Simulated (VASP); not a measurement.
Computed results, one entry a study.

```
! title: 1 units of ZrO2 (111) on Pb(111) in VASP
! method: PBE with D3(BJ); plane waves and PAW (Pb, O, Zr_sv) (and 1 further level or step)
! program: VASP 6.6.1
! settings of one run: PAW datasets (Pb, O, Zr_sv), PAW release PBE 64, 12×12×1 k-mesh, ENCUT 400 eV, ISMEAR -1, SIGMA 0.1 eV
! notes: Values taken over the cell’s volume include its vacuum. Spin-orbit coupling is left out, which matters for the heavy elements here. The cell in the plane was kept as given and was not relaxed here.
! work function of the slab: 4.47 eV
! polarisability per area of the slab or monolayer: 1.18 Å
CELL_PARAMETERS angstrom
3.58503 0.00000 0.00000
-1.79252 3.10473 0.00000
0.00000 0.00000 29.65531
ATOMIC_POSITIONS crystal
Pb 0.00000 0.00000 0.28933
Pb 0.66667 0.33333 0.38201
Pb 0.33333 0.66667 0.47869
Pb 0.00000 0.00000 0.56941
O 0.33333 0.66667 0.66456
O 0.66667 0.33333 0.72013
Zr 0.00000 0.00000 0.69257
```

Measured cost of this study's runs, whether or not they are used above (VASP, PBE+D3(BJ), ZrPb4O2, 7 atoms, k-mesh 12×12×1, cutoff 400 eV), all on 2 MPI ranks of Intel Xeon Platinum 8259CL at 2.50GHz (Skylake/Cascade Lake), shared host:

| run | runs | wall time |
| --- | --- | --- |
| relaxation of atoms | 1 | 15 min |
| SCF, bands and DOS | 1 | 3.4 min |
| SCF | 2 | 1.7 to 1.9 min each |

[Lines on the potential files, build, host, timing and source positions are cut from VASP's logs without a mark.]

[Logs are printed without paths, hosts, clocks, repeated set-up lines and the standing remarks that a program may print on its own settings, such as how far it seeks lower states.]

[Hosts, paths, dates, database ids (printed as entryN), source tags and the programs' standing remarks are cut or masked in the printed files.]

[In band tables of VASP the shares of atoms and orbitals are scaled to a sum of 1 inside the atoms' spheres.]

[Runs that stopped without an error message from VASP are left out.]
